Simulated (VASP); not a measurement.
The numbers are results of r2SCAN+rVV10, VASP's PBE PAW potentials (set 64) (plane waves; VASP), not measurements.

VASP input:

**KPOINTS**
```
Automatic mesh
0
Gamma
15 15 13
0 0 0
```

**INCAR**
```
SYSTEM=MoP
PREC=Accurate; ENCUT=400; LREAL=.False.
LASPH=.True.
EDIFF=1E-7; NELM=100; ALGO=Normal
LMAXMIX=4; LMIXTAU=.True.
ISMEAR=-5
METAGGA=R2SCAN; LUSE_VDW=.True.; BPARAM=11.95
CPARAM=0.0093
ISIF=2
LWAVE=.False.; LCHARG=.False.; LORBIT=11
NEDOS=601
```

**POSCAR**
```
MoP
1
    3.2263055068     0.0000000000     0.0000000000
   -1.6131527534     2.7940626533    -0.0000000000
    0.0000000000    -0.0000000000     3.1792969207
Mo P
1 1
Direct
  0.0000000000   0.0000000000   1.0000000000
  0.3333330000   0.6666670000   0.5000000000
```

KPOINTS_OPT:
```
k-points along high-symmetry lines
6
Line-mode
Reciprocal
  0.000000   0.000000   0.000000 ! GAMMA
  0.500000   0.000000   0.000000 ! M

  0.500000   0.000000   0.000000 ! M
  0.333333   0.333333   0.000000 ! K

  0.333333   0.333333   0.000000 ! K
  0.000000   0.000000   0.000000 ! GAMMA

  0.000000   0.000000   0.000000 ! GAMMA
  0.000000   0.000000   0.500000 ! A

  0.000000   0.000000   0.500000 ! A
  0.500000   0.000000   0.500000 ! L

  0.500000   0.000000   0.500000 ! L
  0.333333   0.333333   0.500000 ! H

  0.333333   0.333333   0.500000 ! H
  0.000000   0.000000   0.500000 ! A

  0.500000   0.000000   0.500000 ! L
  0.500000   0.000000   0.000000 ! M

  0.333333   0.333333   0.500000 ! H
  0.333333   0.333333   0.000000 ! K
```

POTCAR, in this order: Mo_sv P (PBE.64 set). Program: vasp_std.

The run wrote:

File OUTCAR:
```
 ion  position               nearest neighbor table
   1  0.000  0.000  0.000-   2 2.45   2 2.45   2 2.45   2 2.45   2 2.45   2 2.45
   2  0.333  0.667  0.500-   1 2.45   1 2.45   1 2.45   1 2.45   1 2.45   1 2.45
  LATTYP: Found a hexagonal cell.
 ALAT       =     3.2263055068
 C/A-ratio  =     0.9854295925
 Subroutine PRICEL returns:
 Original cell was already a primitive cell.
 Subroutine GETGRP returns: Found 12 space group operations
The static configuration has the point symmetry D_3h.
The dynamic configuration has the point symmetry D_3h.
 Subroutine INISYM returns: Found 12 space group operations
 Subroutine IBZKPT returns following result:
 Found    189 irreducible k-points:

 Following reciprocal coordinates:
            Coordinates               Weight
  0.000000  0.000000  0.000000      1.000000
  0.066667 -0.000000  0.000000      6.000000
  0.133333 -0.000000  0.000000      6.000000
  0.200000 -0.000000  0.000000      6.000000
  0.266667 -0.000000  0.000000      6.000000
  0.333333  0.000000  0.000000      6.000000
  0.400000 -0.000000  0.000000      6.000000
  0.466667 -0.000000  0.000000      6.000000
  0.066667  0.066667  0.000000      6.000000
  0.133333  0.066667  0.000000     12.000000
  0.200000  0.066667  0.000000     12.000000
  0.266667  0.066667  0.000000     12.000000
  0.333333  0.066667  0.000000     12.000000
  0.400000  0.066667  0.000000     12.000000
  0.466667  0.066667  0.000000      6.000000
  0.133333  0.133333  0.000000      6.000000
  0.200000  0.133333  0.000000     12.000000
  0.266667  0.133333  0.000000     12.000000
  0.333333  0.133333  0.000000     12.000000
  0.400000  0.133333  0.000000     12.000000
  0.200000  0.200000  0.000000      6.000000
  0.266667  0.200000  0.000000     12.000000
  0.333333  0.200000  0.000000     12.000000
  0.400000  0.200000  0.000000      6.000000
  0.266667  0.266667  0.000000      6.000000
  0.333333  0.266667  0.000000     12.000000
  0.333333  0.333333  0.000000      2.000000
  0.000000  0.000000  0.076923      2.000000
  0.066667 -0.000000  0.076923     12.000000
  0.133333 -0.000000  0.076923     12.000000
  0.200000 -0.000000  0.076923     12.000000
  0.266667 -0.000000  0.076923     12.000000
  0.333333  0.000000  0.076923     12.000000
  0.400000 -0.000000  0.076923     12.000000
  0.466667 -0.000000  0.076923     12.000000
  0.066667  0.066667  0.076923     12.000000
  0.133333  0.066667  0.076923     24.000000
  0.200000  0.066667  0.076923     24.000000
  0.266667  0.066667  0.076923     24.000000
  0.333333  0.066667  0.076923     24.000000
   k-points           NKPTS =    189   k-points in BZ     NKDIM =    189   number of bands    NBANDS=     13
   number of dos      NEDOS =    601   number of ions     NIONS =      2
   total plane-waves  NPLWV =  13824
   dimension x,y,z NGX =    24 NGY =   24 NGZ =   24
   dimension x,y,z NGXF=    48 NGYF=   48 NGZF=   48
   ions per type =               1   1
   PREC   = accura    normal or accurate (medium, high low for compatibility)
   ISTART =      0    job   : 0-new  1-cont  2-samecut
   ICHARG =      2    charge: 1-file 2-atom 10-const
   ISPIN  =      1    spin polarized calculation?
   LNONCOLLINEAR =      F non collinear calculations
   LSORBIT =      F    spin-orbit coupling
   INIWAV =      1    electr: 0-lowe 1-rand  2-diag
   ENCUT  =  400.0 eV  29.40 Ry    5.42 a.u.   5.26  5.26  5.18*2*pi/ulx,y,z
   NELM   =    100;   NELMIN=  2; NELMDL= -5     # of ELM steps
   EDIFF  = 0.1E-06   stopping-criterion for ELM
   LREAL  =      F    real-space projection
   NLSPLINE    = F    spline interpolate recip. space projectors
...
```

OSZICAR:
```
       N       E                     dE             d eps       ncg     rms          rms(c)
DAV:   1     0.792245854886E+02    0.79225E+02   -0.90511E+03  4948   0.117E+03
DAV:   2    -0.409116351812E+02   -0.12014E+03   -0.11768E+03  5834   0.333E+02
DAV:   3    -0.435750160673E+02   -0.26634E+01   -0.26307E+01  6198   0.463E+01
DAV:   4    -0.435932222888E+02   -0.18206E-01   -0.18244E-01  5414   0.403E+00
DAV:   5    -0.435933985349E+02   -0.17625E-03   -0.17736E-03  6114   0.364E-01    0.252E+01
DAV:   6    -0.360911078650E+02    0.75023E+01   -0.70308E+00  5469   0.296E+01    0.474E+00
DAV:   7    -0.360837800214E+02    0.73278E-02   -0.53589E-01  5214   0.777E+00    0.371E+00
DAV:   8    -0.360527835280E+02    0.30996E-01   -0.30663E-01  5009   0.558E+00    0.731E-01
DAV:   9    -0.361853581512E+02   -0.13257E+00   -0.10150E-01  4959   0.339E+00    0.225E-01
DAV:  10    -0.361866604380E+02   -0.13023E-02   -0.40987E-03  5809   0.648E-01    0.143E-01
DAV:  11    -0.361855759799E+02    0.10845E-02   -0.33175E-03  5089   0.593E-01    0.773E-02
DAV:  12    -0.361869557355E+02   -0.13798E-02   -0.14207E-03  4934   0.365E-01    0.439E-02
DAV:  13    -0.361872188215E+02   -0.26309E-03   -0.22841E-04  5139   0.161E-01    0.241E-02
DAV:  14    -0.361871952150E+02    0.23606E-04   -0.20574E-05  5974   0.445E-02    0.661E-03
DAV:  15    -0.361872166353E+02   -0.21420E-04   -0.10204E-05  5009   0.300E-02    0.267E-03
DAV:  16    -0.361872127110E+02    0.39242E-05   -0.14465E-06  5614   0.127E-02    0.247E-03
DAV:  17    -0.361872139835E+02   -0.12725E-05   -0.35052E-08  2577   0.209E-03    0.151E-03
DAV:  18    -0.361872128202E+02    0.11633E-05   -0.16172E-07  3471   0.392E-03    0.500E-04
DAV:  19    -0.361872135155E+02   -0.69531E-06   -0.12879E-08  2462   0.119E-03    0.174E-04
DAV:  20    -0.361872134060E+02    0.10949E-06   -0.13365E-09  2457   0.378E-04    0.747E-05
DAV:  21    -0.361872135390E+02   -0.13301E-06   -0.31046E-10  2457   0.199E-04    0.132E-05
DAV:  22    -0.361872134722E+02    0.66866E-07   -0.55117E-11  2457   0.794E-05
   1 F= -.36187213E+02 E0= -.36187213E+02  d E =0.000000E+00
       N       E                     dE             ncg
```

OUTCAR:
```
------------------------ aborting loop because EDIFF is reached ----------------------------------------
  FORCE on cell =-STRESS in cart. coord.  units (eV):
  Direction    XX          YY          ZZ          XY          YZ          ZX
  --------------------------------------------------------------------------------------
  Total       -0.0086254     -0.0086254      0.0303153      0.0000000      0.0000000      0.0000000
  in kB       -0.4821860     -0.4821861      1.6947265      0.0000000      0.0000000      0.0000000
  external PRESSURE =       0.2434515 kB  Pullay stress =       0.0000000 kB
  volume of cell :       28.66
      direct lattice vectors                 reciprocal lattice vectors
     3.226305507  0.000000000  0.000000000     0.309952048  0.178950891  0.000000000
    -1.613152753  2.794062653  0.000000000     0.000000000  0.357901781  0.000000000
     0.000000000  0.000000000  3.179296921     0.000000000  0.000000000  0.314534951
 POSITION                                       TOTAL-FORCE (eV/Angst)
 -----------------------------------------------------------------------------------
      0.00000      0.00000      0.00000         0.000000      0.000000      0.000000
     -0.00000      1.86271      1.58965        -0.000000      0.000000      0.000000
 -----------------------------------------------------------------------------------
    total drift:                                0.000189     -0.000107     -0.000000
  FREE ENERGIE OF THE ION-ELECTRON SYSTEM (eV)
  ---------------------------------------------------
  free  energy   TOTEN  =       -36.1872134722 eV

  energy  without entropy=      -36.1872134722  energy(sigma->0) =      -36.18721347

 total charge

# of ion       s       p       d       tot
------------------------------------------
    1        2.269   6.199   4.098  12.567
    2        1.008   1.533   0.000   2.541
--------------------------------------------------
tot          3.277   7.732   4.098  15.107
```
(Selected blocks of OUTCAR.)

For a metal the tetrahedron method with Blöchl corrections gives inexact stress and forces.

The structure comes from a measured MoP entry (P-6m2) of the Crystallography Open Database, whose conditions weren't checked. It was relaxed first. The electron count is odd and the run is not spin-polarised, which forces a metal.
